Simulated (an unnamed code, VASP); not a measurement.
# ZnPd2 (Pd-Zn-Pd stack, (111) layers) in two plane-wave programs, part 2 of 2

Wanted: the spread between two codes on one cell, functional and k mesh. The cell is taken from a series of runs on this material, whose earlier steps may have relaxed, scaled, displaced or heated it; both programs get it as it stands.

VASP 6.6.1 and the unnamed code.

So far: Starting point; VASP: zone-centre phonons, PBEsol.

### 3. The unnamed code: zone-centre phonons, PBEsol

Level of this step: the unnamed code beside VASP: Kohn-Sham DFT, plane waves, PBEsol (unnamed code).

The unnamed code runs on its PAW soft_1 files.

The same cell, functional, mesh and smearing now go to the unnamed code, which takes its cutoff from its data sets.

File input.yaml:

```yaml
crystal:
  lattice:
    - [2.7377627109, 0.0, 0.0]
    - [-1.3688813555, 2.3709720572, 0.0]
    - [0.0, 0.0, 32.8662397607]
  atoms:
    - { symbol: Pd, position: [0.0, 0.0, 0.1752210704] }
    - { symbol: Zn, position: [0.3333333333, 0.6666666667, 0.2363081404] }
    - { symbol: Pd, position: [0.6666666667, 0.3333333333, 0.2973952104] }
  periodic: [true, true, false]
kpoints:
  mp_grid: { grid: [6, 6, 1] }
hamiltonian:
  xc: pbesol
  pseudopotentials: { kind: paw, paw: { folder: soft_1 }, xc_functional: pbe }
scf:
  occupations: { method: methfessel_paxton, width: 0.2 }
output:
  eigenvalues: true
phonons:
  method: dfpt
  qmesh: [2, 2, 1]
  temperatures: { t_max: 1000, t_step: 50 }
  qpath:
    path:
      - [0.0, 0.0, 0.0]
      - [0.5, 0.0, 0.0]
      - [0.33333333, 0.33333333, 0.0]
      - [0.0, 0.0, 0.0]
    npoints: 10
```

Started as:

```console
$ dft run input.yaml --threads 4 --pin off --max-ram 20480MiB --backend cpu --events-out ev --progress --plain --runs-dir out
```

Numbers of over 12 decimals in the logs are rounded to 6 here.

The program printed:

```text
Warning: crystal.symmetry: narrowed to the stabiliser of the run's FFT grids — unitary ops 12 → 6. A phonons.method: dfpt run fills in the rows of the dynamical matrix that it does not solve by its symmetry operations, which is exact only for operations that map its FFT grids onto themselves: filled in by any other, the frequencies could depend on the order in which like atoms are typed, or, by more than the grids' own error, on where the crystal sits among the grids' points. Excluded: 6 operations. The run can therefore solve more perturbations, solve them on more k-points, or both, and cost more. [rest of the remark cut]
Engine: dft, aarch64-unknown-linux-gnu
Pseudopotentials: kind: paw
Pseudopotential: Pd, paw, valence charge 18, recommended cutoff 420 eV (normal), soft_1/Pd.paw
Pseudopotential: Zn, paw, valence charge 12, recommended cutoff 420 eV (normal), soft_1/Zn.paw
Functional definition: PBEsol
  exchange = pbesol_x
  correlation = pbesol_c
Crystal: 3 atoms, lattice volume = 213.340 Å³
Basis set: ecut = 420 eV, 4171 PW (Γ), exchange–correlation on 40×40×450 points (8 copies of the dense FFT grid, shifted against one another)
Bands: 29, of which v1, the nominal top of the filled ones, is band 24 counted from 1 (23 counted from 0)
Symmetry: 12 space group operations
k-points: 7 of 36 (irreducible under 6 space group operations, time reversal used)
Non-local potential: Pd, projectors of the file, l = 0: 2, l = 1: 2, l = 2: 2, l = 3: 1
Non-local potential: Zn, projectors of the file, l = 0: 2, l = 1: 2, l = 2: 3, l = 3: 1
PAW form: soft (Blöchl's): semilocal exchange-correlation on the pseudo side does not see the compensation charge
PAW frozen core: Pd, regenerated for the run's functional, and the local potential with it (the file was generated under x = pbe(κ = 0.804, μ = 0.219515), c = pbe(β = 0.066725))
PAW frozen core: Zn, regenerated for the run's functional, and the local potential with it (the file was generated under x = pbe(κ = 0.804, μ = 0.219515), c = pbe(β = 0.066725))
PAW one-centre angular grid: Pd, 590 points (default); XC on 64 Gauss nodes
PAW one-centre angular grid: Zn, 590 points (default); XC on 64 Gauss nodes
Initial density: superposition of atomic densities (neutral atoms: chi_scale 0, normalization atom)
Initial wavefunctions: pseudopotential atomic-orbital guess
Functional: x = pbesol(κ = 0.804, μ = 0.123457), c = pbesol(β = 0.046)
SCF iter   1: F=—  HF=-17097.130295 eV  |F-HF|=—  |Δ(HF+E_count)|=         —  Δρ=7.23e-2  dr2=1.39e1  ethr=3.10e-3  ⟨swp⟩=13.6  Hψ=1601  notcnv=0
preconditioner: auto → LDOS  [insulator: Δε(μ)=0.223 eV  Ē_g=8.108 eV  σ=0.200 eV  W_gap=0.75  n_scr=22 (ndim 8)  ℏωp=14.4 eV  f_vac=0.764  D(μ)=2.58/eV (n_scr^D=14)  ε∞_Penn≈4.1  β→1.0]
SCF iter   2: F=—  HF=-17096.861212 eV  |F-HF|=—  |Δ(HF+E_count)|=   2.69e-1  S|Δr|=    0.00e0  Δρ=7.35e-2  dr2=1.06e1  ethr=3.10e-3  ⟨swp⟩=4.6  Hψ=686  notcnv=0  defer=3
SCF iter   3: F=—  HF=-17094.370904 eV  |F-HF|=—  |Δ(HF+E_count)|=    2.49e0  S|Δr|=    0.00e0  Δρ=1.19e-2  dr2=1.85e-1  ethr=3.10e-3  ⟨swp⟩=3.3  Hψ=599  notcnv=0  defer=5
SCF iter   4: F=—  HF=-17094.530251 eV  |F-HF|=—  |Δ(HF+E_count)|=   1.59e-1  S|Δr|=    0.00e0  Δρ=1.18e-2  dr2=1.20e0  ethr=3.85e-4  ⟨swp⟩=4.4  Hψ=657  notcnv=0  defer=3  recentre
SCF iter   5: F=—  HF=-17094.361743 eV  |F-HF|=—  |Δ(HF+E_count)|=   1.69e-1  S|Δr|=    0.00e0  Δρ=4.89e-3  dr2=2.18e-1  ethr=3.85e-4  ⟨swp⟩=3.6  Hψ=532  notcnv=0  defer=3
SCF iter   6: F=—  HF=-17094.336661 eV  |F-HF|=—  |Δ(HF+E_count)|=   2.51e-2  S|Δr|=    0.00e0  Δρ=1.49e-3  dr2=1.10e-2  ethr=3.85e-4  ⟨swp⟩=2.1  Hψ=355  notcnv=0  defer=3
SCF iter   7: F=—  HF=-17094.339182 eV  |F-HF|=—  |Δ(HF+E_count)|=   2.52e-3  S|Δr|=    0.00e0  Δρ=6.12e-4  dr2=4.64e-4  ethr=2.30e-5  ⟨swp⟩=3.1  Hψ=429  notcnv=0  defer=3
SCF iter   8: F=—  HF=-17094.339383 eV  |F-HF|=—  |Δ(HF+E_count)|=   2.01e-4  S|Δr|=    0.00e0  Δρ=2.50e-4  dr2=7.46e-5  ethr=9.67e-7  ⟨swp⟩=3.1  Hψ=452  notcnv=0  defer=3
SCF iter   9: F=—  HF=-17094.339381 eV  |F-HF|=—  |Δ(HF+E_count)|=   1.92e-6  S|Δr|=    0.00e0  Δρ=7.88e-5  dr2=1.00e-5  ethr=1.55e-7  ⟨swp⟩=3.3  Hψ=460  notcnv=0  defer=3
SCF iter  10: F=—  HF=-17094.339374 eV  |F-HF|=—  |Δ(HF+E_count)|=   7.63e-6  S|Δr|=    0.00e0  Δρ=2.37e-5  dr2=1.34e-6  ethr=2.08e-8  ⟨swp⟩=3.9  Hψ=543  notcnv=0  defer=3
SCF iter  11: F=—  HF=-17094.339369 eV  |F-HF|=—  |Δ(HF+E_count)|=   4.56e-6  S|Δr|=    0.00e0  Δρ=6.09e-6  dr2=4.94e-8  ethr=2.78e-9  ⟨swp⟩=2.7  Hψ=363  notcnv=0  defer=3
SCF iter  12: F=—  HF=-17094.339369 eV  |F-HF|=—  |Δ(HF+E_count)|=   6.50e-8  S|Δr|=    0.00e0  Δρ=2.99e-6  dr2=1.67e-8  ethr=1.03e-10  ⟨swp⟩=4.0  Hψ=539  notcnv=0  defer=3
SCF iter  13: F=—  HF=-17094.339369 eV  |F-HF|=—  |Δ(HF+E_count)|=   6.88e-9  S|Δr|=    0.00e0  Δρ=2.34e-7  dr2=1.42e-10  ethr=3.48e-11  ⟨swp⟩=3.6  Hψ=483  notcnv=0  defer=3
SCF iter  14: F=—  HF=-17094.339369 eV  |F-HF|=—  |Δ(HF+E_count)|=   2.14e-9  S|Δr|=    0.00e0  Δρ=1.09e-7  dr2=9.75e-11  ethr=1.00e-12  ⟨swp⟩=2.9  Hψ=366  notcnv=0  defer=3
SCF iter  15: F=-17094.339369 eV  HF=-17094.339369 eV  |F-HF|=6.91e-11  |Δ(HF+E_count)|=  1.09e-11  S|Δr|=    0.00e0  Δρ=3.30e-8  dr2=1.29e-12  ethr=1.00e-12  ⟨swp⟩=17.4  Hψ=1957  notcnv=0
SCF 1 converged in 15 iterations: F = -17094.339369 eV  dr2 = 1.29e-12
  greatest PAW one-centre occupation: 0.999 electrons in one spin orbital (limit 2), on the Pd atom at site 2 (counted from 0), in its partial waves of l = 0
phonons: the bands overlap, so this run is a metal and interpolates without the dipole-dipole term. If the crystal is really an insulator or semiconductor, its LO-TO splitting is missing
NSCF: frozen V_eff on 7 k-points
NSCF: frozen V_eff on 13 k-points
DFPT response loops at q = (0, 0, 0) (fractional): preconditioner auto → none (partly filled bands, converged f_vac=0.760); β = 0.50; Broyden in place of MSR1
NSCF: frozen V_eff on 26 k-points
DFPT response loops at q = (0, -0.5, 0) (fractional): mixed as the last ones told, above
SCF converged after 15 iterations
Stability not checked: this state was not tested for a lower state beside it, because cold or Methfessel-Paxton smearing, or corrected tetrahedra, fill the levels in a way that the test cannot read (fill_not_monotonic; see scf.lower_state_search)
Free energy (F): -17094.339369 eV
Harris-Foulkes:  -17094.339369 eV  (|F-HF|=6.91e-11)
Internal energy: -17094.331267 eV  (E = F + TS)
E sigma→0 (E₀):  -17094.337344 eV
Entropy (-TS):   -0.008102 eV (-2.701 meV/atom)
Fermi energy:    -4.805273 eV
Step filling:    the computed levels leave a gap of 0.0068 eV = 0.0 smearing widths at the electron count; against every level under it full and every level over it empty, smearing changes F+E_penalty+E_count by -8.718 meV and its σ→0 estimate by -6.692 meV
--- Per-component energies (eV) ---
  E_band       = -1301.520340
  E_kinetic    = 1048.545593
  E_local      = -203572.095263  (includes V_loc(G=0)·N_el)
  E_nonlocal   = 1564.334986
  E_hartree    = 100666.114420
  E_xc         = -353.838335
  E_vxc        = -401.706456  (∫ρ·V_xc dr)
  E_paw        = -9350.143570  (= ΣΔE_a)
  E_vpaw       = -1272.828292  (= ΣTr[D̂ρ^β])
  E_aug_tail   = 0.000181  (compensation charges beyond the density's cutoff)
  E_ewald      = 92901.348314
  E_core_change = 1.402406  (= ΣΔE_core)
  E_smearing   = -0.008102  (= −TS)
  E_closure    = -0.000000  (closes the sum)
  Σ components = -17094.339369   (vs F -17094.339369, Δ=0.00e0)
--- Band table (eV; the first three rows and the last of 7) ---
  k-point 0: bands = [... 20 lower, -7.4450, -5.9678, -5.9678, -5.8561, -5.8561, -5.6456, -4.1230, -0.1375, ... 1 higher]
  k-point 1: bands = [... 20 lower, -6.9387, -6.8878, -6.8250, -6.1039, -5.9732, -4.3865, -2.4246, 0.5642, ... 1 higher]
  k-point 2: bands = [... 20 lower, -6.4251, -6.1753, -5.6995, -5.6109, -5.5889, -2.5786, -0.0690, 1.5268, ... 1 higher]
  k-point 6: bands = [... 20 lower, -7.5271, -6.6494, -6.6494, -2.1247, -2.1247, -1.3775, 1.6015, 2.7387, ... 1 higher]
--- Phonons (Γ-DFPT): 6 representative perturbations + reference (Σ response iterations 25) ---
  ASR residual: 5.074e-5 → 0.000e0 eV/Å²; symmetrization residual: 1.825e-5 eV/Å²
  The last average, over the group as it would stand without the narrowing to the FFT grids, took up to 6.118e-6 eV/Å² of the zone centre's force constants
  ASR residual per site (eV/Å²): 3.76e-5 1.15e-5 5.07e-5
  Γ frequencies (cm⁻¹): 0.00 0.00 0.00 58.41 58.41 120.31 120.31 141.73 262.30
--- Phonons (arbitrary-q DFPT): 2 irreducible q on the 2×2×1 mesh ---
  q = [0.0000, 0.0000, 0.0000] (star 1, of the zone-centre solve; hermiticity 2.88e-6, symmetrization 4.47e-11, taken by the last average 4.83e-7): -0.00 -0.00 0.00 58.41 58.41 120.31 120.31 141.73 262.30
  q = [0.0000, -0.5000, 0.0000] (star 3, 9 solved perturbations on 13 of 36 k-point pairs; hermiticity 3.11e-6, symmetrization 9.19e-7, taken by the last average 3.79e-7): 107.12 112.64 137.23 147.52 159.24 177.10 221.42 231.78 247.70
  sum rule: each row above includes the acoustic sum rule's correction from the zone centre's row sums; it moved no ω² by more than (0.36 cm⁻¹)²
  mesh force constants: q→R imaginary residual 1.56e-17; ASR residual 5.074e-5 → 0.000e0 eV/Å²; symmetrization residual 5.329e-15 eV/Å²
  interpolated dispersion: 31 rows × 9 modes
  density of states and harmonic sums: on the 26×26×1 q-mesh, interpolated from the force constants of a 2×2×1 supercell (no non-analytic term)
  largest difference from the sums on the solved wave vectors: F 1.37e-1 eV, S 2.00e-4 and C_V 6.35e-5 eV/K
  zero-point energy: 0.087049 eV/cell   skipped modes (ω ≤ 0): 4, of them read as no rigid motion or as one in doubt: 1 (8.876e-3 modes/cell left out, lowest -4.46 cm⁻¹)   left out of the sums: 1.48e-3 of the cell's modes: C_V's classical limit lies that fraction below 3 k_B per atom; for a crystal, a wire or a layer, F and S can be off by more, and a phonons.interpolated_qmesh denser along its periods is the remedy for the sampling
```

Elapsed: 47 s, on 4 threads of Arm Neoverse V1, shared host; peak memory 0.86 GiB.

### 4. Side by side

Known differences besides the potentials themselves: the unnamed code cuts the interaction across the vacuum, VASP repeats the sheet without a dipole correction; VASP's run holds the zone centre alone; the data sets hold 48 valence electrons in the unnamed code (on its PAW soft_1 files) and 32 in VASP; the cutoff is 420 eV in the unnamed code and 500 eV in VASP; the unnamed code makes its cores anew for this functional, VASP keeps those of its PBE data sets. Total energies have different zeros and are not compared.

Both answers:

```csv
quantity,unnamed code,VASP,difference
optical mode 1 to 2 (cm⁻¹),58.4,58.0,+0.66 %
optical mode 3 to 4 (cm⁻¹),120.3,120.2,+0.09 %
optical mode 5 (cm⁻¹),141.7,143.2,-1.02 %
optical mode 6 (cm⁻¹),262.3,281.6,-6.84 %
```

Modes are paired by rising frequency, not by their patterns, so a pair may set unlike modes beside each other; they are those without the splitting of longitudinal modes. Where the cell holds vacuum, a pressure given here is an average over it and none of the material.

### 5. Other set-ups

Further runs change the set-up of one program: the unnamed code's method, potentials or start, or VASP's data sets, cutoff or form of LDA. The table gives the unnamed code less VASP for each quantity, since a change that brings one quantity closer may part another.

```csv
run,optical mode 3 to 4 (%),optical mode 5 (%),optical mode 6 (%)
as above,0.088,-1.0,-6.8
VASP with the data sets Pd_sv_GW and Zn and a cutoff of 540 eV,-0.15,13,-6.0
```

### 6. What came out

- r.m.s. difference of the optical zone-centre modes, each program's sorted by frequency (zone-centre phonons, PBEsol): 7.9 cm⁻¹
- difference in optical mode 6 (zone-centre phonons, PBEsol): -6.8 %

What this shows: The r.m.s. difference of the optical zone-centre modes, each program's sorted by frequency is 7.9 cm⁻¹ (zone-centre phonons, PBEsol). The data sets hold unlike numbers of valence electrons (48 in the unnamed code and 32 in VASP), so part of the differences may come from the potentials. Among the rows given in per cent, the largest difference of the zone-centre phonons, PBEsol pair is in optical mode 6, -6.8 %. Zone-centre phonons, PBEsol, VASP with the data sets Pd_sv_GW and Zn and a cutoff of 540 eV: the difference in optical mode 3 to 4 goes from 0.088 to -0.15 %; the difference in optical mode 5 goes from -1.0 to 13 %. Such differences can come from data sets, numerical settings and the points named under the comparisons, not from the functional's error against experiment.

[Lines on the potential files, build, host, timing and source positions are cut from VASP's logs without a mark.]

[Logs are printed without paths, hosts, clocks, repeated set-up lines and the standing remarks that a program may print on its own settings, such as how far it seeks lower states.]

[Hosts, paths, dates, database ids (printed as entryN), source tags and the programs' standing remarks are cut or masked in the printed files.]

[VASP runs that did not converge can be left out without a line of their own.]
